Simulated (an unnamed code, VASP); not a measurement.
# Ga4Si5O16: VASP beside the unnamed code

Wanted: the spread between two codes on one cell, functional and k mesh. Of the first pair: The structure shown is the start of the unnamed-code relaxation below; VASP solves that cell, so the two are compared at the walk's first step.

Program: the unnamed code. Level of theory: plane waves, with VASP 6.6.1 beside it; PBE. Results are calculated unless marked as measured.

## 1. The structure

The cell holds 25 atoms: 5 Si, 4 Ga and 16 O. Its edges and angles: a = 7.043 Å, b = 7.043 Å, c = 7.043 Å, α = 90.0°, β = 90.0°, γ = 90.0°.

## 2. The unnamed code: relaxation, PBE

The unnamed code runs on its PAW soft_1 files.

The two programs are compared at the cell with which this relaxation starts, whose forces are those of its first step.

input.yaml reads:

```yaml
crystal:
  lattice:
    - [7.0425604269, 0.0, 0.0]
    - [0.0, 7.0425604269, 0.0]
    - [0.0, 0.0, 7.0425604269]
  atoms:
    - { symbol: Si, position: [0.939625, 0.489479, 0.750949] }
    - { symbol: Si, position: [0.384475, 0.069254, 0.890816] }
    - { symbol: Si, position: [0.790928, 0.186641, 0.428018] }
    - { symbol: Si, position: [0.24888, 0.764041, 0.581368] }
    - { symbol: Si, position: [0.087419, 0.930087, 0.197943] }
    - { symbol: Ga, position: [0.738676, 0.806497, 0.937128] }
    - { symbol: Ga, position: [0.716945, 0.490215, 0.143463] }
    - { symbol: Ga, position: [0.678554, 0.765394, 0.513016] }
    - { symbol: Ga, position: [0.405712, 0.519038, 0.809928] }
    - { symbol: O, position: [0.879001, 0.33454, 0.593405] }
    - { symbol: O, position: [0.376989, 0.288317, 0.840311] }
    - { symbol: O, position: [0.680032, 0.008335, 0.513729] }
    - { symbol: O, position: [0.167439, 0.795458, 0.377905] }
    - { symbol: O, position: [0.554374, 0.614013, 0.97929] }
    - { symbol: O, position: [0.596702, 0.994657, 0.91487] }
    - { symbol: O, position: [0.66164, 0.30328, 0.284017] }
    - { symbol: O, position: [0.154431, 0.583411, 0.716622] }
    - { symbol: O, position: [0.886173, 0.434089, 0.961893] }
    - { symbol: O, position: [0.746966, 0.671351, 0.306344] }
    - { symbol: O, position: [0.460056, 0.660123, 0.59238] }
    - { symbol: O, position: [0.276561, 0.943336, 0.715936] }
    - { symbol: O, position: [0.814191, 0.68858, 0.710734] }
    - { symbol: O, position: [0.968494, 0.094111, 0.309054] }
    - { symbol: O, position: [0.267271, 0.01309, 0.081774] }
    - { symbol: O, position: [0.955662, 0.834442, 0.039771] }
  symmetry: { detect: false }
kpoints:
  mp_grid: { grid: [2, 2, 2] }
scf:
  occupations: { method: fermi_dirac, width: 0.05 }
hamiltonian:
  xc: pbe
  pseudopotentials: { kind: paw, paw: { folder: soft_1 } }
output:
  forces: true
  stress: true
relax:
  f_tol: 0.04
  max_steps: 150
  escape_saddle: false
  cell: { stress_tol: 0.4, fix: [] }
```

Started as:

```bash
$ dft run input.yaml --threads 8 --pin off --max-ram 14336MiB --backend cpu --events-out ev --progress --plain --runs-dir out
```

Numbers of over 12 decimals in the logs are rounded to 6 here.

Log:

```text
Engine: dft, aarch64-unknown-linux-gnu
Pseudopotentials: kind: paw
Pseudopotential: Si, paw, valence charge 4, recommended cutoff 420 eV (normal), soft_1/Si.paw
Pseudopotential: Ga, paw, valence charge 13, recommended cutoff 420 eV (normal), soft_1/Ga.paw
Pseudopotential: O, paw, valence charge 6, recommended cutoff 420 eV (normal), soft_1/O.paw
Functional definition: PBE
  parameter kappa = 0.804
  parameter beta = 0.066725
  exchange = pbe_x(kappa = kappa, mu = beta*pi^2/3)
  correlation = pbe_c(beta = beta)
Crystal: 25 atoms, lattice volume = 349.294 Å³
Basis set: ecut = 420 eV, 6859 PW (Γ), exchange–correlation on 96×96×96 points (8 copies of the dense FFT grid, shifted against one another)
Bands: 109, of which v1, the nominal top of the filled ones, is band 84 counted from 1 (83 counted from 0)
Symmetry: 1 space group operations
k-points: 8
Non-local potential: Si, projectors of the file, l = 0: 2, l = 1: 2, l = 2: 1
Non-local potential: Ga, projectors of the file, l = 0: 2, l = 1: 2, l = 2: 3, l = 3: 1
Non-local potential: O, projectors of the file, l = 0: 2, l = 1: 2, l = 2: 1
PAW form: soft (Blöchl's): semilocal exchange-correlation on the pseudo side does not see the compensation charge
PAW one-centre angular grid: Si, 110 points (default); XC on 64 Gauss nodes
PAW one-centre angular grid: Ga, 590 points (default); XC on 64 Gauss nodes
PAW one-centre angular grid: O, 110 points (default); XC on 64 Gauss nodes
Initial density: superposition of atomic densities (chi_scale 0.1, normalization cell, long waves kept (reshape's long-wave potential 0.63 eV rms))
Initial wavefunctions: pseudopotential atomic-orbital guess
Functional: x = pbe(κ = 0.804, μ = 0.219515), c = pbe(β = 0.066725)
SCF iter   1: F=—  HF=-27419.527686 eV  |F-HF|=—  |Δ(HF+E_count)|=         —  Δρ=1.25e-1  dr2=4.73e1  ethr=3.10e-3  ⟨swp⟩=6.1  Hψ=3785  notcnv=0  defer=24
preconditioner: auto → Resta (q_TF=auto, 2.415 Å⁻¹)  ε∞=2.8  [insulator: Δε(μ)=4.054 eV  Ē_g=19.041 eV  σ=0.050 eV  W_gap=1.00  n_scr=80 (ndim 8)  ℏωp=25.8 eV  f_vac=0.146  D(μ)=0.00/eV (n_scr^D=0)  ε∞_Penn≈2.8]
SCF iter   2: F=—  HF=-27405.849617 eV  |F-HF|=—  |Δ(HF+E_count)|=    1.37e1  Δρ=4.52e-2  dr2=5.33e0  ethr=3.10e-3  ⟨swp⟩=3.0  Hψ=1786  notcnv=0  defer=147
SCF iter   3: F=—  HF=-27404.281618 eV  |F-HF|=—  |Δ(HF+E_count)|=    1.57e0  Δρ=1.80e-2  dr2=1.21e0  ethr=3.10e-3  ⟨swp⟩=3.9  Hψ=1288  notcnv=0  defer=147
SCF iter   4: F=—  HF=-27404.004590 eV  |F-HF|=—  |Δ(HF+E_count)|=   2.77e-1  Δρ=4.58e-3  dr2=6.35e-2  ethr=7.19e-4  ⟨swp⟩=3.2  Hψ=1507  notcnv=0  defer=153
SCF iter   5: F=—  HF=-27404.039988 eV  |F-HF|=—  |Δ(HF+E_count)|=   3.54e-2  Δρ=4.08e-3  dr2=4.46e-2  ethr=3.78e-5  ⟨swp⟩=2.0  Hψ=1511  notcnv=0  defer=153
SCF iter   6: F=—  HF=-27404.033651 eV  |F-HF|=—  |Δ(HF+E_count)|=   6.34e-3  Δρ=5.69e-4  dr2=1.34e-3  ethr=2.65e-5  ⟨swp⟩=2.1  Hψ=1433  notcnv=0  defer=153
SCF iter   7: F=—  HF=-27404.034425 eV  |F-HF|=—  |Δ(HF+E_count)|=   7.75e-4  Δρ=3.92e-4  dr2=4.61e-4  ethr=8.00e-7  ⟨swp⟩=2.0  Hψ=1531  notcnv=0  defer=153
SCF iter   8: F=—  HF=-27404.034487 eV  |F-HF|=—  |Δ(HF+E_count)|=   6.16e-5  Δρ=1.54e-4  dr2=7.95e-5  ethr=2.75e-7  ⟨swp⟩=2.0  Hψ=1362  notcnv=0  defer=153
SCF iter   9: F=—  HF=-27404.034778 eV  |F-HF|=—  |Δ(HF+E_count)|=   2.91e-4  Δρ=3.93e-5  dr2=6.11e-6  ethr=4.73e-8  ⟨swp⟩=2.0  Hψ=1279  notcnv=0  defer=153
SCF iter  10: F=—  HF=-27404.034775 eV  |F-HF|=—  |Δ(HF+E_count)|=   2.94e-6  Δρ=2.64e-5  dr2=1.90e-6  ethr=3.64e-9  ⟨swp⟩=2.0  Hψ=1391  notcnv=0  defer=153
SCF iter  11: F=—  HF=-27404.034774 eV  |F-HF|=—  |Δ(HF+E_count)|=   6.92e-7  Δρ=7.29e-6  dr2=2.11e-7  ethr=1.13e-9  ⟨swp⟩=2.0  Hψ=1348  notcnv=0  defer=153
SCF iter  12: F=-27404.034774 eV  HF=-27404.034774 eV  |F-HF|=2.80e-8  |Δ(HF+E_count)|=   7.46e-8  Δρ=3.37e-6  dr2=3.68e-8  ethr=5.95e-11  ⟨swp⟩=5.0  Hψ=3001  notcnv=0
SCF 1 converged in 12 iterations: F = -27404.034774 eV  dr2 = 3.68e-8
  greatest PAW one-centre occupation: 0.997 electrons in one spin orbital (limit 2), on the Ga atom at site 8 (counted from 0), in its partial waves of l = 2
relax step   1: F+E_penalty+E_count = -27404.03477426 eV  Δ(F+E_penalty+E_count) = +0.000e0 eV  max|allowed force component| = 3.337e0 eV/Å  Δτ_max = 0.0000 Å  P = +12.774 GPa  Ω = 349.294 Å³  (12 SCF iters, dr2 threshold 1.00e-7 eV, accepted)
[...]
relax step  13: F+E_penalty+E_count = -27407.33316380 eV  Δ(F+E_penalty+E_count) = -3.180e-3 eV  max|allowed force component| = 4.383e-2 eV/Å  Δτ_max = 0.0259 Å  P = +0.068 GPa  Ω = 368.272 Å³  energy of the carried Pulay correction = -3.901e-3 eV  (6 SCF iters, dr2 threshold 1.35e-6 eV, accepted)
[...]
relax step  14: F+E_penalty+E_count = -27407.33347566 eV  Δ(F+E_penalty+E_count) = -3.119e-4 eV  max|allowed force component| = 2.682e-2 eV/Å  Δτ_max = 0.0128 Å  P = +0.011 GPa  Ω = 368.486 Å³  energy of the carried Pulay correction = -4.355e-3 eV  (7 SCF iters, dr2 threshold 1.20e-7 eV, accepted)
[...]
relax step  15: F+E_penalty+E_count = -27407.33836763 eV  Δ(F+E_penalty+E_count) = -4.892e-3 eV  max|allowed force component| = 2.690e-2 eV/Å  Δτ_max = 0.0000 Å  P = +0.017 GPa  Ω = 368.486 Å³  stress off target by 6.78e-2 GPa  SCF on the basis re-selected at this cell (its energy is not comparable with the rows above)  (4 SCF iters)
basis re-selected at this cell: Δ(F+E_penalty+E_count) = -4.892e-3 eV, ΔP = +0.006 GPa vs the last step (what re-selecting the basis moved, of the pressure what is left beyond the Pulay correction that the steps carried, after the strain that the cell walked since its last selection, with what the two solves' SCF thresholds leave and, on support functions, any second-order correction that the steps lacked; it is no m [...]
SCF converged after 4 iterations
Free energy (F): -27407.338368 eV
Harris-Foulkes:  -27407.338368 eV  (|F-HF|=2.28e-9)
Internal energy: -27407.338368 eV  (E = F + TS)
E sigma→0 (E₀):  -27407.338368 eV
Fermi energy:    4.059052 eV
--- Per-component energies (eV) ---
  E_band       = -977.862428
  E_kinetic    = 3389.903002
  E_local      = -17786.818515  (includes V_loc(G=0)·N_el)
  E_nonlocal   = 597.840283
  E_hartree    = 8572.933504
  E_xc         = -1676.523905
  E_vxc        = -1919.684840  (∫ρ·V_xc dr)
  E_paw        = -13174.080123  (= ΣΔE_a)
  E_vpaw       = -2404.976834  (= ΣTr[D̂ρ^β])
  E_aug_tail   = 0.011964  (compensation charges beyond the density's cutoff)
  E_ewald      = -7330.604578
  E_smearing   = -0.000000  (= −TS)
  E_closure    = -0.000000  (closes the sum)
  Σ components = -27407.338368   (vs F -27407.338368, Δ=0.00e0)
--- Forces (eV/Å), atoms counted from 1 ---
  atom   1  Si    -0.00797673    -0.00661094     0.00765210
  atom   2  Si    -0.00019554     0.00943210    -0.00107269
  atom   3  Si    -0.00581078     0.01249266     0.00443093
  atom   4  Si     0.01230667    -0.02689751     0.00738546
  atom   5  Si    -0.00730279     0.01122349     0.00353521
  atom   6  Ga    -0.00237361    -0.01748757     0.00519381
  atom   7  Ga     0.00200110    -0.00976125     0.00356033
  atom   8  Ga    -0.00757978    -0.00540367    -0.00046386
  atom   9  Ga     0.00589699     0.00502245    -0.00204430
  atom  10  O      0.00732955    -0.00928253    -0.00413157
  atom  11  O     -0.00031412    -0.01258533     0.00305086
  atom  12  O      0.00136622     0.00542169     0.00127820
  atom  13  O      0.00040167     0.00696356     0.00002353
  atom  14  O     -0.00983974     0.00695902     0.00283935
  atom  15  O     -0.00558937     0.00760371    -0.00476581
  atom  16  O      0.00312071    -0.00337130     0.00344952
  atom  17  O      0.01215839     0.00522146    -0.00956313
  atom  18  O      0.00198720    -0.00082908    -0.00808051
  atom  19  O      0.00107966     0.00259607    -0.00398344
  atom  20  O     -0.01196206     0.00816288    -0.00364541
  atom  21  O      0.00000347     0.00642675    -0.00314976
  atom  22  O      0.00666631    -0.00144555    -0.00694789
  atom  23  O      0.00080123    -0.00217258     0.00320994
  atom  24  O     -0.00314185    -0.00014920     0.00059093
  atom  25  O      0.00696904     0.00846826     0.00165261
  max |Σ_I F_I| component: 4.41e-6 eV/Å
--- Stress (GPa, compression-positive) ---
        0.034076      -0.027098      -0.005565
       -0.027096       0.042511       0.013571
       -0.005557       0.013576      -0.025668
  P = ⅓ Tr σ = 0.0170 GPa (0.170 kbar)
--- Relaxed structure (13 steps of the walk, 13 accepted, 2 SCFs on fresh bases) ---
  F+E_penalty+E_count = -27407.33836763 eV   max|allowed force component| = 2.690e-2 eV/Å   (the final SCF, on the basis selected at the relaxed cell)
  cell:  # Å, volume = 368.4858 Å³
    - [7.345931, -0.147456, -0.128576]
    - [-0.147456, 7.417957, -0.00623208]
    - [-0.128576, -0.00623208, 6.767184]
  atoms:
    - { symbol: Si, position: [0.935864, 0.501901, 0.755389] }
    - { symbol: Si, position: [0.370620, 0.054783, 0.891816] }
    - { symbol: Si, position: [0.810743, 0.180354, 0.444342] }
    - { symbol: Si, position: [0.242396, 0.761231, 0.576068] }
    - { symbol: Si, position: [0.087399, 0.971785, 0.204812] }
    - { symbol: Ga, position: [0.721202, 0.805811, 0.996324] }
    - { symbol: Ga, position: [0.727645, 0.458895, 0.136285] }
    - { symbol: Ga, position: [0.682321, 0.771026, 0.501273] }
    - { symbol: Ga, position: [0.405129, 0.484028, 0.773838] }
    - { symbol: O, position: [0.873898, 0.336116, 0.610600] }
    - { symbol: O, position: [0.371142, 0.248317, 0.779030] }
    - { symbol: O, position: [0.700089, 0.010536, 0.537017] }
    - { symbol: O, position: [0.154204, 0.808441, 0.363128] }
    - { symbol: O, position: [0.553347, 0.576231, 0.970974] }
    - { symbol: O, position: [0.571185, 0.982607, 0.933047] }
    - { symbol: O, position: [0.669641, 0.272589, 0.287828] }
    - { symbol: O, position: [0.151488, 0.575238, 0.694403] }
    - { symbol: O, position: [0.932689, 0.448691, 0.984980] }
    - { symbol: O, position: [0.743804, 0.688122, 0.261726] }
    - { symbol: O, position: [0.444192, 0.663180, 0.562491] }
    - { symbol: O, position: [0.251867, 0.922223, 0.732714] }
    - { symbol: O, position: [0.813320, 0.680564, 0.716915] }
    - { symbol: O, position: [1.000245, 0.123508, 0.344493] }
    - { symbol: O, position: [0.267796, 0.059915, 0.102611] }
    - { symbol: O, position: [0.954971, 0.895686, 0.028560] }
```

It took 42 s on 8 threads of Arm Neoverse V1, shared host; peak memory 1.6 GiB.

In the SCF lines HF is the Harris–Foulkes energy and dr2 the Hartree energy of the density residual, in eV; the loop may stop once dr2 is under the threshold and the program's other checks hold. Hψ counts applications of the Hamiltonian.

(Continued in part 2 of 3.)

[Lines on the potential files, build, host, timing and source positions are cut from VASP's logs without a mark.]

[Logs are printed without paths, hosts, clocks, repeated set-up lines and the standing remarks that a program may print on its own settings, such as how far it seeks lower states.]

[Hosts, paths, dates, database ids (printed as entryN), source tags and the programs' standing remarks are cut or masked in the printed files.]

[VASP runs that did not converge can be left out without a line of their own.]
